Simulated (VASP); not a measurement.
Calculation: PBE GGA, VASP's PBE PAW potentials (set 64) (plane waves; VASP 6.6.1).

VASP ran on this input.

File POSCAR:
```
InSb
1.0
  0.0000000000   3.3183406729   3.3183406729
  3.3183406729   0.0000000000   3.3183406729
  3.3183406729   3.3183406729   0.0000000000
In Sb
1 1
direct
  0.0000000000   0.0000000000   0.0000000000
  0.2500000000   0.2500000000   0.2500000000
```

### INCAR
```
ALGO=Normal
EDIFF=1E-6
EDIFFG=-0.01
ENCUT=520
GGA=PE
IBRION=2
ISIF=3
ISMEAR=1
LASPH=.True.
LCHARG=.False.
LMAXMIX=4
LREAL=.False.
LWAVE=.False.
NELM=100
NSW=60
PREC=Accurate
SIGMA=0.1
SYSTEM=InSb
```

**KPOINTS**
```
Automatic mesh
0
Gamma
9 9 9
0 0 0
```

POTCAR, in this order: In_d Sb (PBE.64 set). Program: vasp_std.

Output

**OSZICAR**
```
       N       E                     dE             d eps       ncg     rms          rms(c)
DAV:   1     0.109918800031E+03    0.10992E+03   -0.80243E+03   910   0.136E+03
DAV:   2     0.841213302726E+00   -0.10908E+03   -0.10653E+03   925   0.306E+02
DAV:   3    -0.683418279145E+01   -0.76754E+01   -0.76358E+01  1225   0.880E+01
DAV:   4    -0.703745263031E+01   -0.20327E+00   -0.20318E+00  1016   0.170E+01
DAV:   5    -0.704803709674E+01   -0.10584E-01   -0.10584E-01  1365   0.320E+00    0.372E+00
DAV:   6    -0.695910582598E+01    0.88931E-01   -0.17701E-01  1222   0.689E+00    0.216E+00
DAV:   7    -0.694908842251E+01    0.10017E-01   -0.66847E-02  1187   0.267E+00    0.608E-01
DAV:   8    -0.695026434714E+01   -0.11759E-02   -0.72681E-03  1118   0.112E+00    0.224E-01
DAV:   9    -0.695089959142E+01   -0.63524E-03   -0.88376E-04  1028   0.288E-01    0.746E-02
DAV:  10    -0.695098128314E+01   -0.81692E-04   -0.66617E-05  1137   0.636E-02    0.301E-02
DAV:  11    -0.695102729571E+01   -0.46013E-04   -0.84400E-05   990   0.669E-02    0.187E-02
DAV:  12    -0.695102794890E+01   -0.65319E-06   -0.92362E-07   818   0.783E-03
   1 F= -.69510279E+01 E0= -.69511159E+01  d E =-.695103E+01
       N       E                     dE             d eps       ncg     rms          rms(c)
DAV:   1    -0.695141692818E+01   -0.38963E-03   -0.96581E-03  1125   0.193E+00    0.118E-01
DAV:   2    -0.695109309300E+01    0.32384E-03   -0.70844E-04  1105   0.591E-01    0.434E-02
DAV:   3    -0.695104097718E+01    0.52116E-04   -0.16817E-04  1210   0.257E-01    0.230E-02
DAV:   4    -0.695104117648E+01   -0.19930E-06   -0.50555E-06   910   0.225E-02
   2 F= -.69510412E+01 E0= -.69511278E+01  d E =-.132276E-04
```

File OUTCAR:
```
------------------------ aborting loop because EDIFF is reached ----------------------------------------
  FORCE on cell =-STRESS in cart. coord.  units (eV):
  Direction    XX          YY          ZZ          XY          YZ          ZX
  --------------------------------------------------------------------------------------
  Total        0.0058577      0.0058577      0.0058577     -0.0000000      0.0000000      0.0000000
  in kB        0.1286190      0.1286190      0.1286190     -0.0000000      0.0000000      0.0000000
  external PRESSURE =       0.1286190 kB  Pullay stress =       0.0000000 kB
  volume of cell :       72.97
      direct lattice vectors                 reciprocal lattice vectors
     0.000000000  3.316661435  3.316661435    -0.150754007  0.150754007  0.150754007
     3.316661435 -0.000000000  3.316661435     0.150754007 -0.150754007  0.150754007
     3.316661435  3.316661435 -0.000000000     0.150754007  0.150754007 -0.150754007
  FREE ENERGIE OF THE ION-ELECTRON SYSTEM (eV)
  ---------------------------------------------------
  free  energy   TOTEN  =        -6.9510411765 eV

  energy  without entropy=       -6.9513010853  energy(sigma->0) =       -6.95112781

 reached required accuracy - stopping structural energy minimisation
```
(Selected blocks of OUTCAR.)

File CONTCAR:
```
InSb
   1.00000000000000
     0.0000000000000000    3.3166614347530254    3.3166614347530254
     3.3166614347530254   -0.0000000000000000    3.3166614347530254
     3.3166614347530254    3.3166614347530254   -0.0000000000000000
  In              Sb
     1     1
Direct
     1.0000000000000000    1.0000000000000000    1.0000000000000000
     0.2500000000000000    0.2500000000000000    0.2500000000000000
```

### OUTCAR
```
 val. band max:        4.2391884507   @ k =   0.1111   0.0000   0.0000

 cond. band min:       4.3878806529   @ k =   0.0000   0.0000   0.0000


 Fermi energy:         4.3791374828

 k-point     1 :       0.0000    0.0000    0.0000
  band No.  band energies     occupation
      1     -10.0804      2.00000
      2     -10.0804      2.00000
      3     -10.0804      2.00000
      4     -10.0135      2.00000
      5     -10.0135      2.00000
      6      -5.9030      2.00000
      7       3.8012      2.00000
      8       4.3879      0.85264
      9       4.3879      0.85264
     10       4.3879      0.85264
     11       7.3526      0.00000
     12       7.3526      0.00000
     13       7.3526      0.00000

 k-point     2 :       0.1111    0.0000    0.0000
  band No.  band energies     occupation
      1     -10.0846      2.00000
      2     -10.0785      2.00000
      3     -10.0785      2.00000
      4     -10.0136      2.00000
      5     -10.0136      2.00000
      6      -5.8022      2.00000
      7       2.6445      2.00000
      8       4.2392      2.06358
      9       4.2392      2.06358
     10       5.0637     -0.00000
     11       7.5649      0.00000
     12       7.5649      0.00000
     13       7.5729      0.00000

 k-point     3 :       0.2222    0.0000    0.0000
  band No.  band energies     occupation
      1     -10.0950      2.00000
      2     -10.0738      2.00000
      3     -10.0738      2.00000
      4     -10.0136      2.00000
      5     -10.0136      2.00000
      6      -5.5162      2.00000
      7       1.2096      2.00000
      8       3.9331      2.00000
      9       3.9331      2.00000
     10       5.1516     -0.00000
     11       7.9599      0.00000
     12       7.9599      0.00000
     13       8.5599      0.00000

 k-point     4 :       0.3333    0.0000    0.0000
  band No.  band energies     occupation
      1     -10.1067      2.00000
      2     -10.0690      2.00000
      3     -10.0690      2.00000
...
```

Unless said otherwise, spin-orbit coupling is left out, though it shifts the bands of the heavy elements here.

The compound is InSb in the zinc blende structure. This run relaxes it. PBE leaves it without a gap here: the threefold level at Γ is partly filled, so the spacing between the printed valence and conduction band edges comes from the coarse k-mesh and isn't a band gap. Symmetry was kept, so distortions that lower it aren't found. The start is the result of an earlier pass.
